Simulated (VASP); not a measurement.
All values below come from PBEsol GGA, VASP's PBE PAW potentials (set 64) (plane waves; VASP).

Input for VASP

**INCAR**
```
# general
SYSTEM = P
PREC   = Accurate
ENCUT  = 400
LREAL  = F
LASPH  = T
ICHARG = 11

# electronic loop
EDIFF  = 1E-7
NELM   = 100
ALGO   = Normal

# smearing
ISMEAR = 0
SIGMA  = 0.05

# functional
GGA    = PS

# output
LWAVE  = F
LCHARG = F
LORBIT = 11
```

File POSCAR:
```
P
2.606270
 -0.5773502523   0.5773502523   0.5773502523
  0.5773502523  -0.5773502523   0.5773502523
  0.5773502523   0.5773502523  -0.5773502523
P
1
direct
  0.0000000000   0.0000000000   0.0000000000
```

File KPOINTS:
```
k-points along high-symmetry lines
15
Line-mode
Reciprocal
  0.000000   0.000000   0.000000 ! GAMMA
  0.500000  -0.500000   0.500000 ! H

  0.500000  -0.500000   0.500000 ! H
  0.000000   0.000000   0.500000 ! N

  0.000000   0.000000   0.500000 ! N
  0.000000   0.000000   0.000000 ! GAMMA

  0.000000   0.000000   0.000000 ! GAMMA
  0.250000   0.250000   0.250000 ! P

  0.250000   0.250000   0.250000 ! P
  0.500000  -0.500000   0.500000 ! H

  0.250000   0.250000   0.250000 ! P
  0.000000   0.000000   0.500000 ! N
```

POTCAR, in this order: P (PBE.64 set). Program: vasp_std. Read from the step before: CHGCAR.

What VASP printed:

File OSZICAR:
```
       N       E                     dE             d eps       ncg     rms          rms(c)
DAV:   1     0.285238459542E+00    0.28524E+00   -0.18342E+03  1152   0.477E+02
DAV:   2    -0.518211263507E+01   -0.54674E+01   -0.48969E+01  1620   0.548E+01
DAV:   3    -0.525595555391E+01   -0.73843E-01   -0.73827E-01  1350   0.672E+00
DAV:   4    -0.525606814733E+01   -0.11259E-03   -0.11259E-03  1446   0.273E-01
DAV:   5    -0.525606853238E+01   -0.38505E-06   -0.38530E-06  1380   0.134E-02
DAV:   6    -0.525606853325E+01   -0.86820E-09   -0.19414E-08  1350   0.866E-04
   1 F= -.52560685E+01 E0= -.52558737E+01  d E =-.389638E-03
```

File OUTCAR:
```
 val. band max:        9.9902002812   @ k =   0.1071   0.1071   0.3929

 cond. band min:      10.0835234687   @ k =   0.1250   0.1250   0.1250



 k-point     1 :       0.0000    0.0000    0.0000
  band No.  band energies     occupation
      1      -6.3285      2.00000
      2      18.2082      0.00000
      3      18.2082      0.00000
      4      18.2082      0.00000
      5      22.7483      0.00000
      6      22.7483      0.00000

 k-point     2 :       0.0357   -0.0357    0.0357
  band No.  band energies     occupation
      1      -6.2490      2.00000
      2      17.8567      0.00000
      3      17.8567      0.00000
      4      17.9294      0.00000
      5      22.8292      0.00000
      6      22.9138      0.00000

 k-point     3 :       0.0714   -0.0714    0.0714
  band No.  band energies     occupation
      1      -6.0107      2.00000
      2      16.9766      0.00000
      3      16.9766      0.00000
      4      17.1965      0.00000
      5      23.0642      0.00000
      6      23.3093      0.00000

 k-point     4 :       0.1071   -0.1071    0.1071
  band No.  band energies     occupation
      1      -5.6143      2.00000
      2      15.8450      0.00000
      3      15.8450      0.00000
      4      16.2055      0.00000
      5      22.4754      0.00000
      6      23.4573      0.00000

 k-point     5 :       0.1429   -0.1429    0.1429
  band No.  band energies     occupation
      1      -5.0609      2.00000
      2      14.6389      0.00000
      3      14.6389      0.00000
      4      15.1107      0.00000
      5      20.8322      0.00000
      6      24.0060      0.00000

 k-point     6 :       0.1786   -0.1786    0.1786
  band No.  band energies     occupation
      1      -4.3523      2.00000
      2      13.4530      0.00000
      3      13.4530      0.00000
      4      14.0060      0.00000
      5      19.3170      0.00000
      6      24.7086      0.00000

...
```

The density is held fixed in this step, so its total energy and stress have no physical meaning. This crystal is a metal: the "val. band max" and "cond. band min" above are only the highest filled and lowest empty levels among the k-points of the path, not the edges of a gap. The filling is also set from these k-points alone, so it doesn't give the true Fermi level.

The structure was generated: P was put into the bcc type (Im-3m), which need not be its known phase. It was relaxed first, which changed the volume by -7 %.
